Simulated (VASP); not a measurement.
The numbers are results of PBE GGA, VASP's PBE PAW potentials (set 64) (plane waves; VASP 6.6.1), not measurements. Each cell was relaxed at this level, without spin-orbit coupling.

Problem. Which of these comes out without a gap?
A) SiO2, P4_12_12 (92)
B) PtSe2, P-3m1 (164)
C) MoSe2, P6_3/mmc (194)
D) Re, P6_3/mmc (194)

Solution. D, Re, P6_3/mmc (194). The others have gaps of 0.57 eV (PtSe2, P-3m1 (164)), 5.54 eV (SiO2, P4_12_12 (92)), 1.18 eV (MoSe2, P6_3/mmc (194)). PtSe2's gap comes from the relaxed cell: PBE lacks dispersion forces, so the layers drift too far apart (c = 6.06 Å, from 5.08 Å at the start). Real bulk PtSe2 is a semimetal.
